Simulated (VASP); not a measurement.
Computed with PBE GGA, VASP's PBE PAW potentials (set 64) (plane waves; VASP 6.6.1).

VASP ran on this input.

File KPOINTS:
```
Automatic mesh
0
gamma
5 5 4
0 0 0
```

INCAR:
```
SYSTEM = SiO2
PREC = Accurate; ENCUT = 480; LREAL = F
LASPH = T
EDIFF = 1E-6; NELM = 100; ALGO = Normal
ISMEAR = 0; SIGMA = 0.05
GGA = PE
IBRION = 2; NSW = 60; ISIF = 3
EDIFFG = -0.02
LWAVE = F; LCHARG = F
```

**POSCAR**
```
SiO2
1.0
  4.9560165686   0.0000000000   0.0000000000
 -2.4780082843   4.2920363742   0.0000000000
  0.0000000000   0.0000000000   5.4748740586
Si O
3 6
Cartesian
  1.3159643683   2.2793172128   0.0000000000
  2.3240878321   0.0000000000   1.8249561946
 -1.1620439160   2.0127191614   3.6499178640
  0.3118277321   1.7699552491   4.2945583790
  0.7892682533   3.6771094951   0.6446405149
 -1.1010959855   3.1370080042   2.4696021844
  1.3769122988   1.1550283700   1.1803156796
  2.7898360164   2.5220811251   4.8302335437
  3.2672765376   0.6149268791   3.0052718742
```

POTCAR, in this order: Si O (PBE.64 set). Program: vasp_std.

What VASP printed:

### OSZICAR
```
...
DAV:   2    -0.711357784097E+02   -0.12508E-02   -0.18067E-02  1136   0.880E-01    0.861E-02
DAV:   3    -0.711356309109E+02    0.14750E-03   -0.29773E-04  1146   0.133E-01    0.461E-02
DAV:   4    -0.711355774775E+02    0.53433E-04   -0.16575E-04  1141   0.104E-01    0.105E-02
DAV:   5    -0.711355812003E+02   -0.37228E-05   -0.34836E-05  1146   0.400E-02    0.980E-03
DAV:   6    -0.711355810277E+02    0.17256E-06   -0.71372E-07   688   0.636E-03
  13 F= -.71135581E+02 E0= -.71135581E+02  d E =-.866623E-03
       N       E                     dE             d eps       ncg     rms          rms(c)
DAV:   1    -0.711353453044E+02    0.23590E-03   -0.39647E-01   986   0.444E+00    0.144E-01
DAV:   2    -0.711359051077E+02   -0.55980E-03   -0.81385E-03  1136   0.590E-01    0.577E-02
DAV:   3    -0.711358382525E+02    0.66855E-04   -0.13333E-04  1146   0.893E-02    0.310E-02
DAV:   4    -0.711358138886E+02    0.24364E-04   -0.76871E-05  1141   0.711E-02    0.699E-03
DAV:   5    -0.711358155518E+02   -0.16632E-05   -0.16038E-05  1136   0.271E-02    0.665E-03
DAV:   6    -0.711358154489E+02    0.10289E-06   -0.31603E-07   673   0.423E-03
  14 F= -.71135815E+02 E0= -.71135815E+02  d E =-.110104E-02
       N       E                     dE             d eps       ncg     rms          rms(c)
DAV:   1    -0.711352428655E+02    0.57269E-03   -0.10338E+00   986   0.712E+00    0.163E-01
DAV:   2    -0.711370438355E+02   -0.18010E-02   -0.19674E-02  1141   0.910E-01    0.891E-02
DAV:   3    -0.711369176672E+02    0.12617E-03   -0.21974E-04  1197   0.114E-01    0.550E-02
DAV:   4    -0.711368511578E+02    0.66509E-04   -0.28495E-04  1136   0.143E-01    0.104E-02
DAV:   5    -0.711368556319E+02   -0.44741E-05   -0.66397E-05  1141   0.548E-02    0.908E-03
DAV:   6    -0.711368557109E+02   -0.79003E-07   -0.14629E-06   718   0.960E-03
  15 F= -.71136856E+02 E0= -.71136856E+02  d E =-.104026E-02
       N       E                     dE             d eps       ncg     rms          rms(c)
DAV:   1    -0.711361525957E+02    0.70304E-03   -0.63926E-01   986   0.560E+00    0.129E-01
DAV:   2    -0.711372661518E+02   -0.11136E-02   -0.12175E-02  1141   0.716E-01    0.700E-02
DAV:   3    -0.711371877010E+02    0.78451E-04   -0.13625E-04  1197   0.899E-02    0.431E-02
DAV:   4    -0.711371469811E+02    0.40720E-04   -0.17650E-04  1136   0.112E-01    0.824E-03
DAV:   5    -0.711371496691E+02   -0.26880E-05   -0.41035E-05  1136   0.432E-02    0.706E-03
DAV:   6    -0.711371497573E+02   -0.88192E-07   -0.85857E-07   703   0.719E-03
  16 F= -.71137150E+02 E0= -.71137150E+02  d E =-.133431E-02
       N       E                     dE             d eps       ncg     rms          rms(c)
DAV:   1    -0.711376269968E+02   -0.47733E-03   -0.96119E-01   986   0.687E+00    0.270E-01
DAV:   2    -0.711381461197E+02   -0.51912E-03   -0.19967E-02  1146   0.919E-01    0.107E-01
DAV:   3    -0.711379303953E+02    0.21572E-03   -0.58172E-04  1131   0.168E-01    0.474E-02
DAV:   4    -0.711378837944E+02    0.46601E-04   -0.13716E-04  1146   0.856E-02    0.166E-02
DAV:   5    -0.711378806252E+02    0.31692E-05   -0.25757E-05  1162   0.362E-02    0.845E-03
DAV:   6    -0.711378804201E+02    0.20508E-06   -0.21993E-06   786   0.102E-02
  17 F= -.71137880E+02 E0= -.71137880E+02  d E =-.730663E-03
       N       E                     dE             d eps       ncg     rms          rms(c)
DAV:   1    -0.711380010316E+02   -0.12041E-03   -0.54606E-01   986   0.518E+00    0.202E-01
DAV:   2    -0.711383098081E+02   -0.30878E-03   -0.11389E-02  1146   0.693E-01    0.803E-02
DAV:   3    -0.711381899586E+02    0.11985E-03   -0.32177E-04  1126   0.126E-01    0.357E-02
DAV:   4    -0.711381633898E+02    0.26569E-04   -0.77291E-05  1146   0.645E-02    0.122E-02
DAV:   5    -0.711381616047E+02    0.17851E-05   -0.14479E-05  1157   0.270E-02    0.638E-03
DAV:   6    -0.711381614505E+02    0.15421E-06   -0.11608E-06   693   0.748E-03
  18 F= -.71138161E+02 E0= -.71138161E+02  d E =-.101169E-02
       N       E                     dE             d eps       ncg     rms          rms(c)
DAV:   1    -0.711373803307E+02    0.78127E-03   -0.21830E+00   986   0.103E+01    0.401E-01
DAV:   2    -0.711386271248E+02   -0.12468E-02   -0.44872E-02  1146   0.138E+00    0.162E-01
DAV:   3    -0.711381428757E+02    0.48425E-03   -0.13537E-03  1126   0.255E-01    0.707E-02
DAV:   4    -0.711380427089E+02    0.10017E-03   -0.30063E-04  1146   0.126E-01    0.261E-02
DAV:   5    -0.711380348188E+02    0.78901E-05   -0.60135E-05  1149   0.558E-02    0.125E-02
DAV:   6    -0.711380345913E+02    0.22755E-06   -0.64071E-06  1126   0.170E-02
  19 F= -.71138035E+02 E0= -.71138035E+02  d E =-.884834E-03
       N       E                     dE             d eps       ncg     rms          rms(c)
DAV:   1    -0.711379644973E+02    0.70321E-04   -0.98347E-01   986   0.695E+00    0.281E-01
DAV:   2    -0.711384820315E+02   -0.51753E-03   -0.21145E-02  1136   0.942E-01    0.107E-01
DAV:   3    -0.711382704450E+02    0.21159E-03   -0.53301E-04  1134   0.165E-01    0.499E-02
DAV:   4    -0.711382179502E+02    0.52495E-04   -0.15307E-04  1146   0.926E-02    0.147E-02
DAV:   5    -0.711382181355E+02   -0.18522E-06   -0.25503E-05  1141   0.347E-02    0.877E-03
DAV:   6    -0.711382182225E+02   -0.87015E-07   -0.10389E-06   698   0.733E-03
  20 F= -.71138218E+02 E0= -.71138218E+02  d E =-.106847E-02
       N       E                     dE             d eps       ncg     rms          rms(c)
DAV:   1    -0.711382166719E+02    0.14635E-05   -0.12947E-02   986   0.795E-01    0.325E-02
DAV:   2    -0.711382222343E+02   -0.55623E-05   -0.26914E-04  1141   0.107E-01    0.126E-02
DAV:   3    -0.711382193424E+02    0.28919E-05   -0.76109E-06  1131   0.194E-02    0.568E-03
DAV:   4    -0.711382186351E+02    0.70725E-06   -0.16966E-06   678   0.102E-02
  21 F= -.71138219E+02 E0= -.71138219E+02  d E =-.106888E-02
       N       E                     dE             d eps       ncg     rms          rms(c)
DAV:   1    -0.711380642227E+02    0.15512E-03   -0.18943E-01   986   0.306E+00    0.106E-01
DAV:   2    -0.711383576415E+02   -0.29342E-03   -0.37920E-03  1146   0.405E-01    0.502E-02
DAV:   3    -0.711383078659E+02    0.49776E-04   -0.59775E-05  1141   0.646E-02    0.258E-02
DAV:   4    -0.711382925124E+02    0.15354E-04   -0.55423E-05  1146   0.600E-02    0.492E-03
DAV:   5    -0.711382931716E+02   -0.65923E-06   -0.10337E-05  1131   0.233E-02    0.371E-03
DAV:   6    -0.711382931799E+02   -0.82882E-08   -0.17704E-07   673   0.299E-03
  22 F= -.71138293E+02 E0= -.71138293E+02  d E =-.745448E-04
       N       E                     dE             d eps       ncg     rms          rms(c)
DAV:   1    -0.711382928137E+02    0.35789E-06   -0.18569E-02   986   0.958E-01    0.324E-02
DAV:   2    -0.711383210805E+02   -0.28267E-04   -0.37304E-04  1146   0.127E-01    0.159E-02
DAV:   3    -0.711383160842E+02    0.49963E-05   -0.58382E-06  1133   0.202E-02    0.831E-03
DAV:   4    -0.711383144481E+02    0.16361E-05   -0.55974E-06  1136   0.192E-02    0.155E-03
DAV:   5    -0.711383145500E+02   -0.10196E-06   -0.10171E-06   613   0.748E-03
  23 F= -.71138315E+02 E0= -.71138315E+02  d E =-.959149E-04
       N       E                     dE             d eps       ncg     rms          rms(c)
DAV:   1    -0.711383087428E+02    0.57053E-05   -0.55433E-02   986   0.166E+00    0.574E-02
DAV:   2    -0.711383986123E+02   -0.89870E-04   -0.10663E-03  1151   0.215E-01    0.244E-02
DAV:   3    -0.711383879538E+02    0.10658E-04   -0.15824E-05  1146   0.313E-02    0.141E-02
DAV:   4    -0.711383841529E+02    0.38009E-05   -0.13963E-05  1141   0.303E-02    0.243E-03
DAV:   5    -0.711383844555E+02   -0.30259E-06   -0.28072E-06   962   0.117E-02
  24 F= -.71138384E+02 E0= -.71138384E+02  d E =-.699055E-04
```

File OUTCAR:
```
------------------------ aborting loop because EDIFF is reached ----------------------------------------
  FORCE on cell =-STRESS in cart. coord.  units (eV):
  Direction    XX          YY          ZZ          XY          YZ          ZX
  --------------------------------------------------------------------------------------
  Total        0.0592467      0.0592467      0.0656146      0.0000000     -0.0000000      0.0000000
  in kB        0.7953864      0.7953864      0.8808751      0.0000000     -0.0000000      0.0000000
  external PRESSURE =       0.8238826 kB  Pullay stress =       0.0000000 kB
  volume of cell :      119.34
      direct lattice vectors                 reciprocal lattice vectors
     5.005657082  0.000000000  0.000000000     0.199773972  0.115339553 -0.000000000
    -2.502828541  4.335026324  0.000000000    -0.000000000  0.230679107 -0.000000000
    -0.000000000  0.000000000  5.499764176     0.000000000 -0.000000000  0.181825978
 POSITION                                       TOTAL-FORCE (eV/Angst)
 -----------------------------------------------------------------------------------
      1.31392      2.27577      5.49976         0.003984      0.006901     -0.000000
      2.37783      0.00000      1.83325        -0.007969      0.000000     -0.000000
      3.81674      2.05926      3.66651         0.003984     -0.006901     -0.000000
      0.25760      1.79486      4.35808         0.002931      0.003717      0.001848
      0.81964      3.66069      0.69157        -0.004685      0.000680      0.001848
     -1.07724      3.21451      2.52483         0.001753     -0.004397      0.001848
      1.42559      1.12052      1.14168         0.001753      0.004397     -0.001848
      2.76043      2.54017      4.80819         0.002931     -0.003717     -0.001848
      3.32246      0.67434      2.97494        -0.004685     -0.000680     -0.001848
 -----------------------------------------------------------------------------------
    total drift:                                0.002914     -0.001083      0.000002
  FREE ENERGIE OF THE ION-ELECTRON SYSTEM (eV)
  ---------------------------------------------------
  free  energy   TOTEN  =       -71.1383844555 eV

  energy  without entropy=      -71.1383844555  energy(sigma->0) =      -71.13838446

 reached required accuracy - stopping structural energy minimisation
```
(Selected blocks of OUTCAR.)

CONTCAR:
```
SiO2
   1.00000000000000
     5.0056570820949684    0.0000000000000000    0.0000000000000000
    -2.5028285410474842    4.3350263236484521    0.0000000000000000
    -0.0000000000000000    0.0000000000000000    5.4997641763365648
  Si              O
     3     6
Direct
     0.5249722513007934    0.5249722513016897    1.0000000000000000
     0.4750277487001028    0.0000000000000000    0.3333330000000032
     0.9999999999991041    0.4750277486983105    0.6666669999999968
     0.2584805717602772    0.4140359475075602    0.7924125148937290
     0.5859640524928423    0.8444446242561361    0.1257455148937247
     0.1555553757468802    0.7415194282363039    0.4590795148937252
     0.4140359475105767    0.2584805717636964    0.2075874851062714
     0.8444446242527174    0.5859640524924398    0.8742544851062749
     0.7415194282367061    0.1555553757438639    0.5409204851062742
```

Energy and stress use the plane-wave basis of the starting cell.

The structure comes from a computed database's SiO2 entry (P3_121); how it stands against other phases isn't given here. This run relaxes it. Symmetry was kept, so distortions that lower it aren't found. The start is the result of an earlier pass.
